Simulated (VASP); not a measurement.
VASP input:

### KPOINTS
```
Automatic mesh
0
Gamma
6 6 5
0 0 0
```

**INCAR**
```
SYSTEM = Sr(AlH)2
PREC = Accurate
ENCUT = 400
EDIFF = 1E-6
NELM = 100
ALGO = Normal
LREAL = .FALSE.
LASPH = .TRUE.
ISMEAR = 1
SIGMA = 0.1
GGA = PE
LMAXMIX = 4
LWAVE = .FALSE.
LCHARG = .FALSE.
ISIF = 2
LSORBIT = .TRUE.
MAGMOM = 0 0 0 0 0 0 0 0 0 0 0 0 0 0 0
GGA_COMPAT = .FALSE.
```

**POSCAR**
```
Sr(AlH)2
1
    4.5394800000     0.0000000000     0.0000000000
   -2.2697400000     3.9313050000     0.0000000000
    0.0000000000     0.0000000000     4.7088800000
Sr Al H
1 2 2
Direct
  0.0000000000   0.0000000000   0.0000000000
  0.3333330000   0.6666670000   0.5393300000
  0.6666670000   0.3333330000   0.4606700000
  0.3333330000   0.6666670000   0.9029900000
  0.6666670000   0.3333330000   0.0970100000
```

POTCAR, in this order: Sr_sv Al H (PBE.64 set). Program: vasp_std.

### Question
What happens when VASP runs on this input?

### Answer
There is a fault: LSORBIT needs the non-collinear program vasp_ncl. VASP stops with an error: ERROR: Noncollinear calculations require that VASP is compiled without the flag -DNGXhalf and-DNGZhalf. You probably tried to run a noncollinear calculation (LNONCOLLINEAR=T) with the executable vasp_std. Use vasp_ncl instead! ----> I REFUSE TO CONTINUE WITH THIS SICK JOB ... BYE!!! <----

File standard output:
```
 POSCAR found type information on POSCAR SrAlH
 POSCAR found :  3 types and       5 ions
 Reading from existing POTCAR

 -----------------------------------------------------------------------------
|                                                                             |
|     EEEEEEE  RRRRRR   RRRRRR   OOOOOOO  RRRRRR      ###     ###     ###     |
|     E        R     R  R     R  O     O  R     R     ###     ###     ###     |
|     E        R     R  R     R  O     O  R     R     ###     ###     ###     |
|     EEEEE    RRRRRR   RRRRRR   O     O  RRRRRR       #       #       #      |
|     E        R   R    R   R    O     O  R   R                               |
|     E        R    R   R    R   O     O  R    R      ###     ###     ###     |
|     EEEEEEE  R     R  R     R  OOOOOOO  R     R     ###     ###     ###     |
|                                                                             |
|     ERROR: Noncollinear calculations require that VASP is compiled          |
|     without the flag -DNGXhalf and-DNGZhalf.                                |
|     You probably tried to run a noncollinear calculation                    |
|     (LNONCOLLINEAR=T) with the executable vasp_std. Use vasp_ncl            |
|     instead!                                                                |
|                                                                             |
|       ---->  I REFUSE TO CONTINUE WITH THIS SICK JOB ... BYE!!! <----       |
|                                                                             |
 -----------------------------------------------------------------------------
```

To mend it, run vasp_ncl.

The mended run (PBE GGA with spin-orbit coupling, plane waves, VASP's PBE PAW potentials (set 64)) converges, and its OSZICAR ends with
```
   1 F= -.17473865E+02 E0= -.17473824E+02  d E =-.125727E-03  mag=    -0.0000     0.0000     0.0000
```

The structure comes from a computed database's Al2SrH2 entry (P-3m1); how it stands against other phases isn't given here. The cell was not relaxed at this level.
